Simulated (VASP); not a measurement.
Computed with LDA (Ceperley-Alder, Perdew-Zunger), VASP's LDA PAW potentials (set 64) (plane waves; VASP).

VASP input:

**POSCAR**
```
MgB2
1
    1.5195523072    -2.6319413280     0.0000000000
    1.5195523072     2.6319413280     0.0000000000
    0.0000000000     0.0000000000     3.4301242398
Mg B
1 2
Direct
  0.0000000000   0.0000000000   0.0000000000
  0.3333330000   0.6666670000   0.5000000000
  0.6666670000   0.3333330000   0.5000000000
```

File KPOINTS:
```
k-points along high-symmetry lines
10
Line-mode
Reciprocal
  0.000000   0.000000   0.000000 ! GAMMA
  0.000000   0.500000   0.000000 ! M

  0.000000   0.500000   0.000000 ! M
 -0.333333   0.666667   0.000000 ! K

 -0.333333   0.666667   0.000000 ! K
  0.000000   0.000000   0.000000 ! GAMMA

  0.000000   0.000000   0.000000 ! GAMMA
  0.000000   0.000000   0.500000 ! A

  0.000000   0.000000   0.500000 ! A
  0.000000   0.500000   0.500000 ! L

  0.000000   0.500000   0.500000 ! L
 -0.333333   0.666667   0.500000 ! H

 -0.333333   0.666667   0.500000 ! H
  0.000000   0.000000   0.500000 ! A

  0.000000   0.500000   0.500000 ! L
  0.000000   0.500000   0.000000 ! M

 -0.333333   0.666667   0.500000 ! H
 -0.333333   0.666667   0.000000 ! K
```

INCAR:
```
SYSTEM=MgB2
PREC=Accurate; ENCUT=520; LREAL=.False.
LASPH=.True.; ICHARG=11
EDIFF=1E-7; NELM=100; ALGO=Normal
ISMEAR=0; SIGMA=0.05
LWAVE=.False.; LCHARG=.False.; LORBIT=11
```

POTCAR, in this order: Mg B (LDA.64 set). Program: vasp_std. Read from the step before: CHGCAR.

What VASP printed:

OSZICAR:
```
       N       E                     dE             d eps       ncg     rms          rms(c)
DAV:   1     0.437331250973E+01    0.43733E+01   -0.38993E+03  1504   0.837E+02
DAV:   2    -0.161816394251E+02   -0.20555E+02   -0.19395E+02  2048   0.103E+02
DAV:   3    -0.164341433898E+02   -0.25250E+00   -0.24798E+00  1808   0.139E+01
DAV:   4    -0.164347286292E+02   -0.58524E-03   -0.58521E-03  2152   0.567E-01
DAV:   5    -0.164347295086E+02   -0.87948E-06   -0.88034E-06  1904   0.158E-02
DAV:   6    -0.164347295133E+02   -0.46376E-08   -0.43151E-08  2144   0.783E-04
   1 F= -.16434730E+02 E0= -.16433752E+02  d E =-.195579E-02
```

File OUTCAR:
```
 val. band max:        6.1664275793   @ k =  -0.3333   0.6667   0.1667

 cond. band min:       6.1932101942   @ k =  -0.0370   0.0741   0.5000



 k-point     1 :       0.0000    0.0000    0.0000
  band No.  band energies     occupation
      1      -6.9914      2.00000
      2       2.7130      2.00000
      3       5.9671      2.00000
      4       5.9671      2.00000
      5       7.6072      0.00000
      6      12.0252      0.00000
      7      12.0252      0.00000
      8      14.2738      0.00000

 k-point     2 :       0.0000    0.0556    0.0000
  band No.  band energies     occupation
      1      -6.9365      2.00000
      2       2.7661      2.00000
      3       5.6846      2.00000
      4       5.8296      2.00000
      5       7.6501      0.00000
      6      12.0162      0.00000
      7      12.2742      0.00000
      8      14.3708      0.00000

 k-point     3 :       0.0000    0.1111    0.0000
  band No.  band energies     occupation
      1      -6.7722      2.00000
      2       2.9252      2.00000
      3       4.9370      2.00000
      4       5.4782      2.00000
      5       7.7878      0.00000
      6      11.9120      0.00000
      7      12.9584      0.00000
      8      14.6656      0.00000

 k-point     4 :       0.0000    0.1667    0.0000
  band No.  band energies     occupation
      1      -6.4993      2.00000
      2       3.1883      2.00000
      3       3.9178      2.00000
      4       5.0284      2.00000
      5       8.0216      0.00000
      6      11.6791      0.00000
      7      13.9553      0.00000
      8      14.2761      0.00000

 k-point     5 :       0.0000    0.2222    0.0000
  band No.  band energies     occupation
      1      -6.1194      2.00000
      2       2.7779      2.00000
      3       3.5522      2.00000
      4       4.5699      2.00000
      5       8.3378      0.00000
      6      11.3955      0.00000
      7      13.2488      0.00000
      8      15.1643      0.00000
...
```

The density is held fixed in this step, so its total energy and stress have no physical meaning. The occupations come from a Fermi level set on the k-points of the path alone, so they aren't reliable either. The band max and min lines don't show a gap: MgB2 is a metal, and its boron σ bands (3 and 4 at Γ), printed as full here, in fact hold holes around Γ.

The compound is MgB2 in the AlB2 type structure. It was relaxed first, which changed the volume by -6 %.
